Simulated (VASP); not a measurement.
HfTeSe: single point with r2SCAN

Crystal: HfTeSe.

```xyz
6
Lattice="3.8642 0.0000 0.0000 -1.9321 3.3465 0.0000 0.0000 0.0000 14.5415" Properties=species:S:1:pos:R:3 pbc="T T T"
Hf    0.0000    2.2310   10.2782
Hf    1.9321    1.1155    3.0074
Te    0.0000    0.0000    1.1455
Te    0.0000    0.0000    8.4162
Se    0.0000    2.2310    4.4871
Se    1.9321    1.1155   11.7578
```

The cell was built by a generator and needn't be a form met in nature.

```json
{
  "Program": "VASP 6.6.1",
  "Task": "single point",
  "Functional": "r2SCAN",
  "Potentials or basis": "VASP PAW PBE potentials, release 64 (Hf_pv, Te, Se)",
  "Cutoff": "520 eV",
  "k mesh": "10 × 10 × 2",
  "Occupations": "gaussian, width 0.1 eV",
  "Spin": "no spin polarisation"
}
```

* Pressure: -0.8 GPa
* Largest force: 0.276 eV/Å
* Band gap on the k mesh: 0.10 eV, indirect (least direct gap 0.95 eV)

Forces on the atoms (eV/Å):
```
Hf   0.000  0.000 -0.082
Hf   0.000  0.000 -0.082
Te   0.000  0.000  0.276
Te   0.000  0.000  0.276
Se   0.000  0.000 -0.194
Se   0.000  0.000 -0.194
```

Stress tensor (GPa, compression positive):
```
-0.22  0.00  0.00
 0.00 -0.22  0.00
 0.00  0.00 -1.87
```

Levels at points of the mesh, in eV from the valence-band top:
| k point | band 18 | band 19 | band 20 | band 21 | band 22 | band 23 | band 24 | band 25 | band 26 | band 27 |
| --- | --- | --- | --- | --- | --- | --- | --- | --- | --- | --- |
| (0.00, 0.00, 0.00) | -1.34 | -0.05 | -0.05 | 0.00 | 0.00 | 0.95 | 0.95 | 0.96 | 0.96 | 1.25 |
| (0.50, 0.00, 0.00) | -3.08 | -2.46 | -2.13 | -1.45 | -1.39 | 0.10 | 0.17 | 2.62 | 2.62 | 2.75 |
| (0.00, 0.00, 0.50) | -1.92 | -0.02 | -0.02 | -0.02 | -0.02 | 0.96 | 0.96 | 0.96 | 0.96 | 1.46 |
| (0.50, 0.00, 0.50) | -3.24 | -2.28 | -2.28 | -1.42 | -1.42 | 0.13 | 0.13 | 2.62 | 2.62 | 2.76 |

Wall time 2.8 min on 4 MPI ranks on Intel(R) Xeon(R) 6975P-C (Granite Rapids) (shared host), peak memory 0.44 GiB a rank.

Caveat: the PAW data sets were made with another functional, which shifts forces and pressure a little; spin-orbit coupling is left out, which moves the levels of the heavy elements. r2SCAN opens gaps a little over a GGA but as a rule still falls short of measured ones.
